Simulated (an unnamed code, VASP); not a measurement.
# Cross-check of HfC (HfC strained to the junction's net) between VASP and the unnamed code

Aim: how closely do two programs agree when they are given the same cell, functional and k mesh? The cell is generated by rule, not measured, and may not be a known phase. The structure shown is the end of the unnamed-code relaxation below.

Method: plane waves, with VASP 6.6.1 beside it; PBE, in the unnamed code.

The structure was built from a prototype and need not be the compound's stable phase.

## 1. Starting point

Symmetry: R-3m, No. 166, trigonal system. The conventional cell has a = 3.217 Å, b = 3.217 Å, c = 8.149 Å, α = 90.00°, β = 90.00°, γ = 120.00°. Nearest to Hf lie 6 C at 2.30 Å. Nearest to C lie 6 Hf at 2.30 Å. Farther neighbours are not listed.

As a file:

```cif
data_structure
_symmetry_space_group_name_H-M 'R-3m:H'
_symmetry_Int_Tables_number 166
_cell_length_a 3.2170
_cell_length_b 3.2170
_cell_length_c 8.1489
_cell_angle_alpha 90.000
_cell_angle_beta 90.000
_cell_angle_gamma 120.000
_cell_volume 73.03
loop_
_atom_site_label
_atom_site_type_symbol
_atom_site_symmetry_multiplicity
_atom_site_Wyckoff_symbol
_atom_site_fract_x
_atom_site_fract_y
_atom_site_fract_z
_atom_site_occupancy
Hf1 Hf 3 a 0.00000 0.00000 0.00000 1
C1 C 3 b 0.33333 0.66667 0.16667 1
```

## 2. The unnamed code: relaxation, PBE

The unnamed code runs on its default PAW (the set named soft_2) files.

This run makes the geometry at which the two programs are then compared.

Input file input.yaml:

```yaml
crystal:
  lattice:
    - [3.217, 0.0, 0.0]
    - [-1.6085, 2.786003724, 0.0]
    - [0.0, 0.0, 8.1758556821]
  atoms:
    - { symbol: Hf, position: [0.0, 0.0, 0.0] }
    - { symbol: C, position: [0.3333333333, 0.6666666667, 0.1666666667] }
    - { symbol: Hf, position: [0.6666666667, 0.3333333333, 0.3333333333] }
    - { symbol: C, position: [0.0, 0.0, 0.5] }
    - { symbol: Hf, position: [0.3333333333, 0.6666666667, 0.6666666667] }
    - { symbol: C, position: [0.6666666667, 0.3333333333, 0.8333333333] }
kpoints:
  mp_grid: { grid: [12, 12, 4] }
scf:
  occupations: { method: fermi_dirac, width: 0.1 }
  max_iter: 150
hamiltonian:
  xc: pbe
relax:
  f_tol: 0.01
  max_steps: 40
  cell: { fix: [a, b, angles] }
```

Command:

```console
dft run input.yaml --threads 4 --pin off --max-ram 10240MiB --backend cpu --events-out ev --progress --plain --runs-dir out
```

Numbers of over 12 decimals in the logs are rounded to 6 here.

The program printed:

```text
Engine: dft, x86_64-unknown-linux-gnu
Pseudopotentials: kind: paw
Pseudopotential: Hf, paw, valence charge 26, recommended cutoff 420 eV (normal), Hf.paw
Pseudopotential: C, paw, valence charge 4, recommended cutoff 420 eV (normal), C.paw
Functional definition: PBE
  parameter kappa = 0.804
  parameter beta = 0.066725
  exchange = pbe_x(kappa = kappa, mu = beta*pi^2/3)
  correlation = pbe_c(beta = beta)
Crystal: 6 atoms, lattice volume = 73.277 Å³
Basis set: ecut = 420 eV, 1455 PW (Γ), exchange–correlation on 48×48×120 points (8 copies of the dense FFT grid, shifted against one another)
Bands: 54, of which v1, the nominal top of the filled ones, is band 45 counted from 1 (44 counted from 0)
Symmetry: 36 space group operations
Space group: R-3m (ITA 166), of the structure as read, at distance tolerance 4.2e-5 Å
k-points: 69 of 576
Non-local potential: Hf, projectors of the file, l = 0: 3, l = 1: 2, l = 2: 2, l = 3: 3
Non-local potential: C, projectors of the file, l = 0: 2, l = 1: 2, l = 2: 1
PAW form: soft (Blöchl's): semilocal exchange-correlation on the pseudo side does not see the compensation charge
PAW one-centre angular grid: Hf, 590 points (default); XC on 64 Gauss nodes
PAW one-centre angular grid: C, 110 points (default); XC on 64 Gauss nodes
Initial density: superposition of atomic densities (neutral atoms: chi_scale 0, normalization atom), corrected by the library's trained network
Initial wavefunctions: pseudopotential atomic-orbital guess
Functional: x = pbe(κ = 0.804, μ = 0.219515), c = pbe(β = 0.066725)
SCF iter   1: F=—  HF=-47922.316003 eV  |F-HF|=—  |Δ(HF+E_count)|=         —  Δρ=1.45e-3  dr2=1.33e-3  ethr=1.77e-3  ⟨swp⟩=4.9  Hψ=11060  notcnv=0  defer=5
preconditioner: auto → Kerker (q_TF=auto, 2.823 Å⁻¹)  [metal: Δε(μ)=0.016 eV  Ē_g=17.456 eV  σ=0.100 eV  W_gap=0.04  n_scr=36 (ndim 8)  ℏωp=39.8 eV  f_vac=0.000  D(μ)=0.76/eV (n_scr^D=2)]
SCF iter   2: F=—  HF=-47922.315683 eV  |F-HF|=—  |Δ(HF+E_count)|=   3.20e-4  Δρ=7.29e-4  dr2=2.19e-4  ethr=1.48e-6  ⟨swp⟩=2.2  Hψ=7275  notcnv=0  defer=22
SCF iter   3: F=—  HF=-47922.315716 eV  |F-HF|=—  |Δ(HF+E_count)|=   3.32e-5  Δρ=2.79e-4  dr2=3.24e-5  ethr=2.43e-7  ⟨swp⟩=2.1  Hψ=5986  notcnv=0  defer=22
SCF iter   4: F=—  HF=-47922.315719 eV  |F-HF|=—  |Δ(HF+E_count)|=   2.36e-6  Δρ=1.02e-4  dr2=6.85e-6  ethr=3.60e-8  ⟨swp⟩=2.3  Hψ=6884  notcnv=0  defer=22
SCF iter   5: F=—  HF=-47922.315713 eV  |F-HF|=—  |Δ(HF+E_count)|=   5.56e-6  Δρ=3.98e-5  dr2=6.75e-7  ethr=7.61e-9  ⟨swp⟩=2.1  Hψ=6714  notcnv=0  defer=22
SCF iter   6: F=-47922.315713 eV  HF=-47922.315713 eV  |F-HF|=2.00e-9  |Δ(HF+E_count)|=   1.52e-7  Δρ=8.46e-6  dr2=2.72e-8  ethr=1.11e-10  ⟨swp⟩=5.0  Hψ=19058  notcnv=0
SCF 1 converged in 6 iterations: F = -47922.315713 eV  dr2 = 2.72e-8
  greatest PAW one-centre occupation: 0.998 electrons in one spin orbital (limit 2), on the Hf atom at site 4 (counted from 0), in its partial waves of l = 0
relax step   1: F+E_penalty+E_count = -47922.31571344 eV  Δ(F+E_penalty+E_count) = +0.000e0 eV  max|allowed force component| = 2.505e-26 eV/Å  Δτ_max = 0.0000 Å  P = +7.342 GPa  Ω = 73.277 Å³  fix = [a, b, alpha, beta, gamma]  reactions: a +11.870, b +11.870 GPa  (6 SCF iters, dr2 threshold 1.00e-7 eV, accepted)
[...]
relax step   2: F+E_penalty+E_count = -47922.31522508 eV  Δ(F+E_penalty+E_count) = +4.884e-4 eV  max|allowed force component| = 4.423e-26 eV/Å  Δτ_max = 0.0000 Å  P = +9.530 GPa  Ω = 72.681 Å³  energy of the carried Pulay correction = +9.539e-4 eV  fix = [a, b, alpha, beta, gamma]  (5 SCF iters, dr2 threshold 6.00e-7 eV, rejected (line search))
[...]
relax step   3: F+E_penalty+E_count = -47922.31740300 eV  Δ(F+E_penalty+E_count) = -1.690e-3 eV  max|allowed force component| = 4.663e-29 eV/Å  Δτ_max = 0.0000 Å  P = +8.221 GPa  Ω = 73.035 Å³  energy of the carried Pulay correction = +3.864e-4 eV  fix = [a, b, alpha, beta, gamma]  reactions: a +12.338, b +12.338 GPa  (8 SCF iters, accepted)
[...]
relax step   4: F+E_penalty+E_count = -47922.31704531 eV  Δ(F+E_penalty+E_count) = +3.577e-4 eV  max|allowed force component| = 1.568e-28 eV/Å  Δτ_max = 0.0000 Å  P = +8.216 GPa  Ω = 73.035 Å³  fix = [a, b, alpha, beta, gamma]  reactions: a +12.335, b +12.335 GPa  stress off target by 2.29e-2 GPa on what of the cell is left free  SCF on the basis re-selected at this cell (its energy is not comparable with the rows above)  (5 SCF iters)
basis re-selected at this cell: Δ(F+E_penalty+E_count) = +3.577e-4 eV, ΔP = -0.005 GPa vs the last step (what re-selecting the basis moved, of the pressure what is left beyond the Pulay correction that the steps carried, after the strain that the cell walked since its last selection, with what the two solves' SCF thresholds leave and, on support functions, any second-order correction that the steps lacked; it is no m [...]
SCF converged after 5 iterations
Free energy (F): -47922.317045 eV
Harris-Foulkes:  -47922.317045 eV  (|F-HF|=2.18e-11)
Internal energy: -47922.290589 eV  (E = F + TS)
E sigma→0 (E₀):  -47922.303817 eV
Entropy (-TS):   -0.026456 eV (-4.409 meV/atom)
Fermi energy:    20.847911 eV
--- Per-component energies (eV) ---
  E_band       = 405.766110
  E_kinetic    = 1541.849973
  E_local      = -14702.635637  (includes V_loc(G=0)·N_el)
  E_nonlocal   = -3649.658842
  E_hartree    = 6977.763704
  E_xc         = -1049.356312
  E_vxc        = -984.285617  (∫ρ·V_xc dr)
  E_paw        = -21081.895086  (= ΣΔE_a)
  E_vpaw       = 4244.968573  (= ΣTr[D̂ρ^β])
  E_aug_tail   = 0.000016  (compensation charges beyond the density's cutoff)
  E_ewald      = -15958.358405
  E_smearing   = -0.026456  (= −TS)
  E_closure    = -0.000000  (closes the sum)
  Σ components = -47922.317045   (vs F -47922.317045, Δ=0.00e0)
--- Forces (eV/Å), atoms counted from 1 ---
  atom   1  Hf     0.00000000     0.00000000     0.00000000
  atom   2  C      0.00000000     0.00000000     0.00000000
  atom   3  Hf     0.00000000    -0.00000000    -0.00000000
  atom   4  C      0.00000000     0.00000000     0.00000000
  atom   5  Hf     0.00000000     0.00000000     0.00000000
  atom   6  C      0.00000000    -0.00000000    -0.00000000
  max |Σ_I F_I| component: 3.97e-28 eV/Å
--- Stress (GPa, compression-positive) ---
       12.335485       0.000000       0.000000
        0.000000      12.335485      -0.000000
        0.000000      -0.000000      -0.022879
  P = ⅓ Tr σ = 8.2160 GPa (82.160 kbar)
--- Relaxed structure (3 steps of the walk, 2 accepted, 1 SCFs on fresh bases) ---
  F+E_penalty+E_count = -47922.31704531 eV   max|allowed force component| = 1.568e-28 eV/Å   (the final SCF, on the basis selected at the relaxed cell)
  cell:  # Å, volume = 73.0348 Å³
    - [3.217000, 0, 0]
    - [-1.608500, 2.786004, 0]
    - [0, 0, 8.148870]
  atoms:
    - { symbol: Hf, position: [0, 0, 0] }
    - { symbol: C, position: [0.333333, 0.666667, 0.166667] }
    - { symbol: Hf, position: [0.666667, 0.333333, 0.333333] }
    - { symbol: C, position: [0, 0, 0.500000] }
    - { symbol: Hf, position: [0.333333, 0.666667, 0.666667] }
    - { symbol: C, position: [0.666667, 0.333333, 0.833333] }
```

It took 8 s on 4 threads of Intel Xeon 6975P-C (Granite Rapids), shared host; peak memory 0.61 GiB.

## 3. VASP: single point, PBE

The same cell, functional, mesh and smearing now go to VASP, with its own data sets.

Lines of VASP's logs that name or quote its potential files are left out.

Input file INCAR:

```
SYSTEM = HfC
PREC = Accurate
ENCUT = 600
EDIFF = 1E-06
NELM = 120
ISMEAR = -1
SIGMA = 0.1
LREAL = .FALSE.
ALGO = Normal
GGA = PE
NBANDS = 27
LASPH = .TRUE.
LORBIT = 11
LWAVE = .FALSE.
LCHARG = .FALSE.
ISIF = 2
GGA_COMPAT = .FALSE.
KPAR = 2
```

Input file POSCAR:

```
HfC
1.0
    3.2170000000      0.0000000000      0.0000000000
   -1.6085000000      2.7860037240      0.0000000000
    0.0000000000      0.0000000000      8.1488695598
Hf C
3 3
Direct
    0.0000000000      1.0000000000      1.0000000000
    0.6666666667      0.3333333333      0.3333333333
    0.3333333333      0.6666666667      0.6666666667
    0.3333333333      0.6666666667      0.1666666667
    0.0000000000      1.0000000000      0.5000000000
    0.6666666667      0.3333333333      0.8333333333
```

Input file KPOINTS:

```
Automatic mesh
0
Gamma
12 12 4
0 0 0
```

The projector-augmented-wave data sets are Hf_pv and C (PBE family, release 64).

Command:

```console
mpirun -np 2 vasp_std
```

The program printed:

```text
[banner, memory and clock lines left out]
running    2 mpi-ranks, on    1 nodes
 distrk:  each k-point on    1 cores,    2 groups
 distr:  one band on    1 cores,    1 groups

 POSCAR found type information on POSCAR HfC
 POSCAR found :  2 types and       6 ions
 LDA part: xc-table for (Slater+PW92), standard interpolation
 POSCAR, INCAR and KPOINTS ok, starting setup
 FFT: planning ... GRIDC
 FFT: planning ... GRID_SOFT
 FFT: planning ... GRID
 WAVECAR not read
 entering main loop
       N       E                     dE             d eps       ncg     rms          rms(c)
DAV:   1     0.182601303389E+03    0.18260E+03   -0.25069E+04  3726   0.170E+03
DAV:   2    -0.608500279098E+02   -0.24345E+03   -0.23698E+03  4625   0.372E+02
DAV:   3    -0.723081596502E+02   -0.11458E+02   -0.11245E+02  4638   0.597E+01
DAV:   4    -0.724581219891E+02   -0.14996E+00   -0.14972E+00  4822   0.721E+00
DAV:   5    -0.724593946736E+02   -0.12727E-02   -0.12720E-02  4724   0.654E-01    0.104E+02
DAV:   6    -0.631906268677E+02    0.92688E+01   -0.65928E+01  4069   0.284E+01    0.721E+01
DAV:   7    -0.631761394987E+02    0.14487E-01   -0.45882E+00  4193   0.103E+01    0.173E+01
DAV:   8    -0.630498758511E+02    0.12626E+00   -0.64021E-01  4645   0.303E+00    0.285E+00
DAV:   9    -0.630422096049E+02    0.76662E-02   -0.66898E-02  4327   0.128E+00    0.268E+00
DAV:  10    -0.630406590423E+02    0.15506E-02   -0.96085E-03  4458   0.472E-01    0.471E-01
DAV:  11    -0.630405905918E+02    0.68450E-04   -0.46812E-04  4486   0.137E-01    0.410E-01
DAV:  12    -0.630405837289E+02    0.68629E-05   -0.51472E-05  4792   0.345E-02    0.104E-01
DAV:  13    -0.630405847678E+02   -0.10389E-05   -0.19428E-06  3700   0.834E-03    0.126E-02
DAV:  14    -0.630405847906E+02   -0.22830E-07   -0.11301E-07  2469   0.259E-03
   1 F= -.63040585E+02 E0= -.63027442E+02  d E =-.262858E-01
```

From OUTCAR (step 3):

```text
ion  position               nearest neighbor table
   1  0.000  0.000  0.000-   4 2.30   6 2.30   6 2.30   4 2.30   6 2.30   4 2.30   2 3.29   3 3.29
                             3 3.29   2 3.29   2 3.29   3 3.29
   2  0.667  0.333  0.333-   4 2.30   4 2.30   4 2.30   5 2.30   5 2.30   5 2.30   1 3.29   1 3.29
                             1 3.29   3 3.29   3 3.29   3 3.29
   3  0.333  0.667  0.667-   6 2.30   6 2.30   6 2.30   5 2.30   5 2.30   5 2.30   1 3.29   1 3.29
                             1 3.29   2 3.29   2 3.29   2 3.29
   4  0.333  0.667  0.167-   2 2.30   2 2.30   2 2.30   1 2.30   1 2.30   1 2.30
   5  0.000  0.000  0.500-   2 2.30   3 2.30   2 2.30   3 2.30   2 2.30   3 2.30
   6  0.667  0.333  0.833-   3 2.30   3 2.30   3 2.30   1 2.30   1 2.30   1 2.30

  LATTYP: Found a hexagonal cell.
 ALAT       =     3.2170000000
 C/A-ratio  =     2.5330648305

 Subroutine GETGRP returns: Found 12 space group operations
 (whereof 12 operations were pure point group operations)

The static configuration has the point symmetry D_3d.

 Found     69 irreducible k-points:

   k-points           NKPTS =     69   k-points in BZ     NKDIM =     69   number of bands    NBANDS=     27

   dimension x,y,z NGX =    28 NGY =   28 NGZ =   70
   dimension x,y,z NGXF=    56 NGYF=   56 NGZF=  140

   ENCUT  =  600.0 eV  44.10 Ry    6.64 a.u.   6.43  6.43 16.28*2*pi/ulx,y,z

   NELECT =      42.0000    total number of electrons

 k-points in reciprocal lattice and weights: Automatic mesh
   0.00000000  0.00000000  0.00000000       0.002
   0.08333333 -0.00000000  0.00000000       0.010
   0.16666667 -0.00000000  0.00000000       0.010
   0.25000000 -0.00000000  0.00000000       0.010
   0.33333333 -0.00000000  0.00000000       0.010
   0.41666667 -0.00000000  0.00000000       0.010
   0.50000000 -0.00000000  0.00000000       0.005
   0.08333333  0.08333333  0.00000000       0.010
   0.16666667  0.08333333  0.00000000       0.021
[...]
0.33333333  0.25000000  0.50000000       0.021
   0.33333333  0.33333333  0.50000000       0.003

 average (electrostatic) potential at core
       1 -35.1053       2 -35.1053       3 -35.1053       4 -47.3587       5 -47.3587
       6 -47.3587

 E-fermi :   6.1985

 k-point     1 :       0.0000    0.0000    0.0000
  band No.  band energies     occupation
    ...
     14       1.5898      2.00000
     15       3.8688      2.00000
     16       3.8688      2.00000
     17       3.8688      2.00000
     18       3.8688      2.00000
     19       7.0607      0.00036
     20       7.2633      0.00005
     21       7.3012      0.00003
     22       7.3012      0.00003
     23       7.7555      0.00000
    ...

 k-point     2 :       0.0833   -0.0000    0.0000
  band No.  band energies     occupation
    ...
     15       3.7204      2.00000
     16       3.7456      2.00000
     17       3.9870      2.00000
     18       4.1305      2.00000
     19       6.1955      1.01475
     20       6.3913      0.25388
     21       6.6599      0.01962
     22       7.4483      0.00001
     23       8.2268      0.00000
     24       8.2782      0.00000
    ...

 k-point     3 :       0.1667   -0.0000    0.0000
  band No.  band energies     occupation
    ...
     17       3.8749      2.00000
     18       4.5491      2.00000
     19       4.6890      2.00000
     20       5.3768      1.99946
     21       5.8144      1.95794
     22       7.6301      0.00000
     23       8.0381      0.00000
     24       8.9093      0.00000
     25       8.9167      0.00000
     26       9.8002      0.00000
    ...

  Total        5.3404396      5.3404396     -0.3011423      0.0000000      0.0000000      0.0000000
  in kB      117.1540945    117.1540945     -6.6062088      0.0000000      0.0000000      0.0000000
  external PRESSURE =      75.9006601 kB  Pullay stress =       0.0000000 kB

  energy-cutoff  :      600.00
  volume of cell :       73.03
      direct lattice vectors                 reciprocal lattice vectors
     3.217000000  0.000000000  0.000000000     0.310848617  0.179468533  0.000000000
    -1.608500000  2.786003724  0.000000000     0.000000000  0.358937065  0.000000000
     0.000000000  0.000000000  8.148869560     0.000000000  0.000000000  0.122716408

 POSITION                                       TOTAL-FORCE (eV/Angst)
 -----------------------------------------------------------------------------------
      0.00000      0.00000      0.00000         0.000000      0.000000      0.000000
      1.60850      0.92867      2.71629         0.000000      0.000000      0.000000
     -0.00000      1.85734      5.43258         0.000000      0.000000     -0.000000
     -0.00000      1.85734      1.35814         0.000000     -0.000000     -0.000000
      0.00000      0.00000      4.07443         0.000000      0.000000      0.000000
      1.60850      0.92867      6.79072        -0.000000      0.000000      0.000000
 -----------------------------------------------------------------------------------
    total drift:                               -0.000000      0.000000      0.000000

  FREE ENERGIE OF THE ION-ELECTRON SYSTEM (eV)
  ---------------------------------------------------
  free  energy   TOTEN  =       -63.0405847906 eV

  energy  without entropy=      -63.0142989651  energy(sigma->0) =      -63.02744188

 total charge
# of ion       s       p       d       tot
------------------------------------------
    1        0.320   6.657   1.716   8.692
    2        0.320   6.657   1.716   8.692
    3        0.320   6.657   1.716   8.692
    4        0.876   1.533   0.000   2.409
    5        0.876   1.533   0.000   2.409
    6        0.876   1.533   0.000   2.409
--------------------------------------------------
tot          3.588  24.568   5.147  33.302

[... 3 further parts left out ...]
```

Harder data sets than Hf_pv exist (the GW ones), and pressures, volumes and forces can shift noticeably with them.

## 4. Side by side

Known differences besides the potentials themselves: the data sets hold 90 valence electrons in the unnamed code (on its default PAW (the set named soft_2) files) and 42 in VASP; the cutoff is 420 eV in the unnamed code and 600 eV in VASP; the unnamed code's pressure holds a Pulay correction, VASP's none. Total energies have different zeros and are not compared.

The two programs side by side:

```csv
quantity,unnamed code,VASP,difference
pressure (GPa),8.22,7.59,+0.63
```

## 5. Results

```yaml
difference_in_pressure_single_point_pbe: 0.63 GPa
```

**Reading.** The difference in pressure is 0.63 GPa (single point, PBE), within the 1 GPa picked in this series as the mark of a large difference. The data sets hold unlike numbers of valence electrons (90 in the unnamed code and 42 in VASP), so part of the differences may come from the potentials. How closely two codes agree says nothing of how well the functional describes the real material.

[Lines on the potential files, build, host, timing and source positions are cut from VASP's logs without a mark.]

[Logs are printed without paths, hosts, clocks, repeated set-up lines and the standing remarks that a program may print on its own settings, such as how far it seeks lower states.]

[Hosts, paths, dates, database ids (printed as entryN), source tags and the programs' standing remarks are cut or masked in the printed files.]

[VASP runs that did not converge can be left out without a line of their own.]
